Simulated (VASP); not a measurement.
# LiGeN (Immm) in VASP: further runs

One crystal, LiGeN, is run at these levels: PBE; tasks: relaxation of cell and atoms.

Program: VASP 6.6.1. These are calculated values, not measurements. Logs are shortened: lines on timing, memory, paths and dates and some standing lists are left out, and cuts for length are marked.

## 1. The structure

It takes space group Immm (No. 71, orthorhombic). The conventional cell has a = 3.633 Å, b = 4.300 Å, c = 5.740 Å, α = 90.00°, β = 90.00°, γ = 90.00°. Li (site symmetry mmm) is surrounded by 2 N at 1.82 Å. Ge (site symmetry mmm) is surrounded by 2 N at 2.15 Å. N (site symmetry mmm) is surrounded by 2 Li at 1.82 Å.

The cell was built by a generator and needn't be a form met in nature.

## 2. Relaxation of cell and atoms, PBE

The input, INCAR:

```
PREC     = Normal         # precision mode
ENCUT    = 520            # plane-wave cutoff, eV
EDIFF    = 1E-4           # SCF threshold, eV
ISMEAR   = 0              # smearing method
SIGMA    = 0.15           # smearing width, eV
LREAL    = F              # projectors in reciprocal space
LASPH    = T              # aspherical terms in the spheres
NELM     = 60             # most SCF steps
ALGO     = Fast           # electronic algorithm
ISIF     = 3              # what is computed and relaxed
LWAVE    = F              # write WAVECAR
LCHARG   = F              # write CHGCAR
GGA      = PE             # functional
IBRION   = 2              # ionic algorithm
NSW      = 24             # ionic steps
EDIFFG   = -0.08          # ionic threshold
KPAR     = 2
```

The input, KPOINTS:

```
Automatic mesh
0
Gamma
  6 6 6
```

The input, POSCAR:

```
LiGeN
1.0
   -1.8164599900      2.1501913800      2.8698452500
    1.8164599900     -2.1501913800      2.8698452500
    1.8164599900      2.1501913800     -2.8698452500
Li Ge N
1 1 1
Direct
    0.0000000000      0.0000000000      0.0000000000
    0.5000000000      0.5000000000      0.0000000000
    0.0000000000      0.5000000000      0.5000000000
```

Potentials or basis: VASP PAW PBE potentials, release 64 (Li_sv, Ge_d, N).

Launch:

```
$ cat potpaw_PBE.64/Li_sv/POTCAR potpaw_PBE.64/Ge_d/POTCAR potpaw_PBE.64/N/POTCAR > POTCAR
$ mpirun -np 2 vasp_std > vasp.out
```

OUTCAR:

```text
PREC = Normal
   ENCUT = 520
   EDIFF = 1E-4
   ISMEAR = 0
   LREAL = F
   LASPH = T
   NELM = 60
   ISIF = 3
   GGA = PE
   IBRION = 2
   NSW = 24
   EDIFFG = -0.08

 ion  position               nearest neighbor table
   1  0.000  0.000  0.000-   3 1.82   3 1.82
   2  0.500  0.500  0.000-   3 2.15   3 2.15
   3  0.000  0.500  0.500-   1 1.82   1 1.82   2 2.15   2 2.15

  LATTYP: Found a body centered orthorhombic cell.
 ALAT       =     3.6329199800
 B/A-ratio  =     1.1837262543
 C/A-ratio  =     1.5799110720

  Lattice vectors:

 A1 = (  -1.8164599900,   2.1501913800,   2.8698452500)
 A2 = (   1.8164599900,  -2.1501913800,   2.8698452500)
 A3 = (   1.8164599900,   2.1501913800,  -2.8698452500)

Analysis of symmetry for initial positions (statically):
=====================================================================
 Subroutine PRICEL returns:
 Original cell was already a primitive cell.

 Routine SETGRP: Setting up the symmetry group for a
 body centered orthorhombic supercell.

 Subroutine GETGRP returns: Found  8 space group operations
 (whereof  8 operations were pure point group operations)
 out of a pool of  8 trial point group operations.

The static configuration has the point symmetry D_2h.

Analysis of symmetry for dynamics (positions and initial velocities):
=====================================================================
 Subroutine PRICEL returns:
 Original cell was already a primitive cell.

 Routine SETGRP: Setting up the symmetry group for a
 body centered orthorhombic supercell.

 Subroutine GETGRP returns: Found  8 space group operations
 (whereof  8 operations were pure point group operations)
 out of a pool of  8 trial point group operations.

The dynamic configuration has the point symmetry D_2h.

 Subroutine INISYM returns: Found  8 space group operations
 (whereof  8 operations are pure point group operations),
 and found     1 'primitive' translations

----------------------------------------------------------------------------------------

                                     Primitive cell

  volume of cell :      44.8354

  direct lattice vectors                    reciprocal lattice vectors
    -1.816459990  2.150191380  2.869845250     0.000000000  0.232537440  0.174225422
     1.816459990 -2.150191380  2.869845250     0.275260673  0.000000000  0.174225422
     1.816459990  2.150191380 -2.869845250     0.275260673  0.232537440  0.000000000

  length of vectors
     4.019808655  4.019808655  4.019808655     0.290565240  0.325765155  0.360336092

  position of ions in fractional coordinates (direct lattice)
     0.000000000  0.000000000  0.000000000
     0.500000000  0.500000000  0.000000000
     0.000000000  0.500000000  0.500000000

  ion indices of the primitive-cell ions
   primitive index   ion index
                 1           1
                 2           2
                 3           3

----------------------------------------------------------------------------------------

 KPOINTS: Automatic mesh

Automatic generation of k-mesh.
 Grid dimensions read from file:
 generate k-points for:    6    6    6

 Generating k-lattice:

  Cartesian coordinates                     Fractional coordinates (reciprocal lattice)
     0.000000000  0.038756240  0.029037570     0.166666667  0.000000000  0.000000000
     0.045876779  0.000000000  0.029037570     0.000000000  0.166666667 -0.000000000
     0.045876779  0.038756240  0.000000000     0.000000000 -0.000000000  0.166666667

  Length of vectors
     0.048427540  0.054294192  0.060056015

  Shift w.r.t. Gamma in fractional coordinates (k-lattice)
     0.000000000  0.000000000  0.000000000

 Subroutine IBZKPT returns following result:
 ===========================================

 Found     46 irreducible k-points:

 Following reciprocal coordinates:
            Coordinates               Weight
  0.000000  0.000000  0.000000      1.000000
  0.166667  0.000000  0.000000      4.000000
  0.333333 -0.000000  0.000000      4.000000
  0.500000  0.000000 -0.000000      2.000000
  0.000000  0.166667  0.000000      4.000000
  0.166667  0.166667  0.000000      8.000000
[... 16 lines left out ...]
 -0.166667  0.166667  0.166667      2.000000
  0.166667  0.333333  0.166667      4.000000
 [... further k-points ...]
   k-points           NKPTS =     46   k-points in BZ     NKDIM =     46   number of bands    NBANDS=     15
   number of dos      NEDOS =    301   number of ions     NIONS =      3
   total plane-waves  NPLWV =  13824
   dimension x,y,z NGX =    24 NGY =   24 NGZ =   24
   dimension x,y,z NGXF=    48 NGYF=   48 NGZF=   48
   ions per type =               1   1   1
   NGX,Y,Z   is equivalent  to a cutoff of   9.93,  9.93,  9.93 a.u.
   NGXF,Y,Z  is equivalent  to a cutoff of  19.85, 19.85, 19.85 a.u.
 SYSTEM =  unknown system
   PREC   = normal    normal or accurate (medium, high low for compatibility)
   ISTART =      0    job   : 0-new  1-cont  2-samecut
   ICHARG =      2    charge: 1-file 2-atom 10-const
   ISPIN  =      1    spin polarized calculation?
   LNONCOLLINEAR =      F non collinear calculations
   LSORBIT =      F    spin-orbit coupling
   LASPH  =      T    aspherical Exc in radial PAW
   ENCUT  =  520.0 eV  38.22 Ry    6.18 a.u.   7.47  7.47  7.47*2*pi/ulx,y,z
   NELM   =     60;   NELMIN=  2; NELMDL= -5     # of ELM steps
   EDIFF  = 0.1E-03   stopping-criterion for ELM
   LREAL  =      F    real-space projection
   EDIFFG = -.8E-01   stopping-criterion for IOM
   NSW    =     24    number of steps for IOM
   IBRION =      2    ionic relax: 0-MD 1-quasi-New 2-CG
   NFREE  =      1    steps in history (QN), initial steepest desc. (CG)
   ISIF   =      3    stress and relaxation
   ISYM   =      2    0-nonsym 1-usesym 2-fastsym
   POTIM  = 0.5000    time-step for ionic-motion
   TEBEG  =    0.0;   TEEND  =   0.0 temperature during run
   PSTRESS=    0.0 pullay stress
   NELECT =      22.0000    total number of electrons
   NUPDOWN=      -1.0000    fix difference up-down
   EMIN   =  10.00;   EMAX   =-10.00  energy-range for DOS
   EFERMI =   0.00;   METHOD = LEGACY
   ISMEAR =     0;   SIGMA  =   0.15  broadening in eV -4-tet -1-fermi 0-gaus
   EFERMI_NEDOS =   21; number of points for ismear=-14 and -15
   IALGO  =     68    algorithm
   IMIX   =      4    mixing-type and parameters
     AMIX     =   0.40;   BMIX     =  1.00
     AMIX_MAG =   1.60;   BMIX_MAG =  1.00
  volume/ion in A,a.u.               =      14.95       100.85
  Fermi-wavevector in a.u.,A,eV,Ry     =   1.291245  2.440099 22.685172  1.667313
  Thomas-Fermi vector in A             =   2.423027
   LORBIT       =      0    0 simple, 1 ext, 2 COOP (PROOUT), +10 PAW based schemes
   GGA     = PE    functional components
   LHFCALC =     F    Hartree Fock is set to
   AEXX    =    0.0000 exact exchange contribution
   IVDW    =     0    specifies the selected vdW correction
   LEPSILON=     F    determine dielectric tensor
   LRPA    =     F    only Hartree local field effects (RPA)
 conjugate gradient relaxation of ions
 non-spin polarized calculation
 RMM-DIIS sequential band-by-band and
 Gauss-broadening in eV      SIGMA  =   0.15
  energy-cutoff  :      520.00
  volume of cell :       44.84
 maximum number of plane-waves:      1223
   NGX = 15   NGY = 15   NGZ = 15

--------------------------------------- Ionic step        1  -------------------------------------------

 number of electron      21.9999977 magnetization

 Free energy of the ion-electron system (eV)
  ---------------------------------------------------
  ext. energy  EPLUGINS =         0.00000000
  ---------------------------------------------------
  free energy    TOTEN  =       -13.23232214 eV

  energy without entropy =      -13.22030347  energy(sigma->0) =      -13.22631281

------------------------ aborting loop because EDIFF is reached ----------------------------------------

  FORCE on cell =-STRESS in cart. coord.  units (eV):
  Direction    XX          YY          ZZ          XY          YZ          ZX
  --------------------------------------------------------------------------------------
  -------------------------------------------------------------------------------------
  Total        2.2571115     -3.8619328      0.4346288      0.0000000      0.0000000      0.0000000
  in kB       80.6570211   -138.0046997     15.5312935      0.0000000      0.0000000      0.0000000
  external PRESSURE =     -13.9387950 kB  Pullay stress =       0.0000000 kB
[... 92 lines left out ...]
  FREE ENERGIE OF THE ION-ELECTRON SYSTEM (eV)
  ---------------------------------------------------
  free  energy   TOTEN  =       -13.5802062153 eV

  energy  without entropy=      -13.5657683786  energy(sigma->0) =      -13.57298730

 E-fermi :   3.9724     XC(G=0):  -9.5188

 val. band max:        3.9665727398   @ k =   0.3333  -0.3333   0.3333
 cond. band min:       4.0214896544   @ k =  -0.3333   0.3333   0.0000
 fundamental gap:      0.0549169146
 Fermi energy:         3.9724283510

 k-point     1 :       0.0000    0.0000    0.0000
  band No.  band energies     occupation
      1     -41.9917      2.00000
      2     -21.3451      2.00000
      3     -21.2780      2.00000
      4     -21.2692      2.00000
      5     -21.2180      2.00000
      6     -21.1759      2.00000
      7     -11.7577      2.00000
      8      -2.1975      2.00000
      9      -1.2915      2.00000
     10       0.0760      2.00000
     11       1.4619      2.00000
     12       6.5882      0.00000
     13       7.9056      0.00000
     14       8.9395      0.00000
[... 403 lines left out ...]
      4     -21.2532      2.00000
      5     -21.2207      2.00000
      6     -21.1817      2.00000
      7     -11.2018      2.00000
      8      -5.3919      2.00000
      9      -0.5692      2.00000
     10       1.3202      2.00000
     11       3.0783      2.00000
     12       4.1825      0.04765
     13       5.0980      0.00000
     14       9.0357      0.00000
     15      10.8636      0.00000

 [... further k-points ...]

[... ionic steps 4 to 8 ...]

--------------------------------------- Ionic step        9  -------------------------------------------

 number of electron      22.0000017 magnetization

------------------------ aborting loop because EDIFF is reached ----------------------------------------
[... 69 lines left out ...]
--------------------------------------- Ionic step       11  -------------------------------------------

 number of electron      22.0000076 magnetization

 Free energy of the ion-electron system (eV)
  ---------------------------------------------------
  ext. energy  EPLUGINS =         0.00000000
  ---------------------------------------------------
  free energy    TOTEN  =       -13.68181891 eV

  energy without entropy =      -13.66775163  energy(sigma->0) =      -13.67478527

 E-fermi :   3.2171     XC(G=0):  -8.9968

 val. band max:        3.1087903488   @ k =   0.5000  -0.3333   0.1667
 cond. band min:       3.2204384339   @ k =   0.5000   0.1667   0.0000
 fundamental gap:      0.1116480851
 Fermi energy:         3.2170505704

 k-point     1 :       0.0000    0.0000    0.0000
  band No.  band energies     occupation
      1     -42.6365      2.00000
      2     -22.0551      2.00000
      3     -21.9830      2.00000
      4     -21.9638      2.00000
      5     -21.9263      2.00000
      6     -21.8657      2.00000
      7     -12.2921      2.00000
      8      -2.9449      2.00000
      9      -1.9343      2.00000
     10      -0.7268      2.00000
     11       0.4710      2.00000
     12       6.1662      0.00000
     13       7.2691      0.00000
     14       7.3702      0.00000
[... 445 lines left out ...]
  FREE ENERGIE OF THE ION-ELECTRON SYSTEM (eV)
  ---------------------------------------------------
  free  energy   TOTEN  =       -13.6818189111 eV

  energy  without entropy=      -13.6677516311  energy(sigma->0) =      -13.67478527

 reached required accuracy - stopping structural energy minimisation
```

Wall time 53 s (2 MPI ranks of Intel Xeon Platinum 8488C (Sapphire Rapids), shared host); peak memory 0.15 GiB.

The run converged, but some of its settings lie outside the range that counts as converged, so its numbers aren't taken as properties of the crystal.

Results:

* Free energy: -13.6818 eV
* Relaxed volume: 16.62 Å³/atom
* Relaxed cell: a = 4.302 Å, b = 4.302 Å, c = 4.302 Å, α = 125.66°, β = 127.18°, γ = 79.21°
* Space group after relaxing (to 0.05 Å): Immm (No. 71)
* Energy gained by relaxing: 149.8 meV/atom
* Ionic steps: 11
* Band gap on the k mesh: none (metal or under the smearing width)

Caveat: the k mesh is coarse (spacing up to 0.38 Å⁻¹), so the values aren't converged; the cutoff is under 1.25 times the usual one of these potentials, so pressure, stress and relaxed cells hold a basis-set (Pulay) error.

## 3. Relaxation of cell and atoms, PBE

This run uses another cell than the first one, of 18.14 Å³/atom, 1.214 times its volume.

INCAR is that of step 2.

The input, KPOINTS:

```
Automatic mesh
0
Gamma
  4 4 4
```

The input, POSCAR:

```
LiGeN
1.0
    4.0556630800      0.0000000000      0.0000000000
   -2.0278315400      3.5123072500      0.0000000000
    0.0000000000      0.0000000000      3.8203973100
Li Ge N
1 1 1
Direct
    0.0000000000      0.0000000000      0.5000000000
    0.6666666700      0.3333333300      0.0000000000
    0.6666666700      0.3333333300      0.5000000000
```

Potentials or basis: VASP PAW PBE potentials, release 64 (Li_sv, Ge_d, N).

Launch:

```
$ cat potpaw_PBE.64/Li_sv/POTCAR potpaw_PBE.64/Ge_d/POTCAR potpaw_PBE.64/N/POTCAR > POTCAR
$ mpirun -np 2 vasp_std > vasp.out
```

It took 32 s on 2 MPI ranks of Intel Xeon Platinum 8488C (Sapphire Rapids), shared host; peak memory 0.13 GiB.

The run converged, but some of its settings lie outside the range that counts as converged, so its numbers aren't taken as properties of the crystal.

What came out:

```yaml
Free_energy: -14.4015 eV
Relaxed_volume: 13.61 Å³/atom
Relaxed_cell: a = 3.512 Å, b = 3.512 Å, c = 3.823 Å, α = 90.00°, β = 90.00°, γ = 120.00°
Space_group_after_relaxing_to_0.05_Å: P-6m2 (No. 187)
Energy_gained_by_relaxing: 108.2 meV/atom
Ionic_steps: 11
Band_gap_on_the_k_mesh: none (metal or under the smearing width)
```

Caveat: the k mesh is coarse (spacing up to 0.45 Å⁻¹), so the values aren't converged; the cutoff is under 1.25 times the usual one of these potentials, so pressure, stress and relaxed cells hold a basis-set (Pulay) error; the volume moved by over 15 % at a fixed basis, so the end points are rough.

## 4. Relaxation of cell and atoms, PBE

This run uses another cell than the first one, of 12.66 Å³/atom, 0.847 times its volume.

INCAR is that of step 3.

The input, KPOINTS:

```
Automatic mesh
0
Gamma
  5 5 4
```

The input, POSCAR:

```
LiGeN
1.0
    3.5396930600      0.0000000000      0.0000000000
   -1.7698465300      3.0654641100      0.0000000000
    0.0000000000      0.0000000000      3.5008710300
Li Ge N
1 1 1
Direct
    0.0000000000      0.0000000000      0.5000000000
    0.3333333300      0.6666666700      0.5000000000
    0.6666666700      0.3333333300      0.0000000000
```

Launch:

```
$ cat potpaw_PBE.64/Li_sv/POTCAR potpaw_PBE.64/Ge_d/POTCAR potpaw_PBE.64/N/POTCAR > POTCAR
$ mpirun -np 2 vasp_std > vasp.out
```

Wall time 23 s (2 MPI ranks of Intel Xeon Platinum 8488C (Sapphire Rapids), shared host); peak memory 0.13 GiB.

These settings aren't checked as converged: the numbers below hold their error.

Results:

* Free energy: -11.2948 eV
* Relaxed volume: 12.69 Å³/atom
* Relaxed cell: a = 3.856 Å, b = 3.856 Å, c = 2.957 Å, α = 90.00°, β = 90.00°, γ = 120.00°
* Space group after relaxing (to 0.05 Å): P-6m2 (No. 187)
* Energy gained by relaxing: 341.3 meV/atom
* Ionic steps: 10
* Band gap on the k mesh: none (metal or under the smearing width)

Caveat: the k mesh is coarse (spacing up to 0.45 Å⁻¹), so the values aren't converged; the cutoff is under 1.25 times the usual one of these potentials, so pressure, stress and relaxed cells hold a basis-set (Pulay) error.
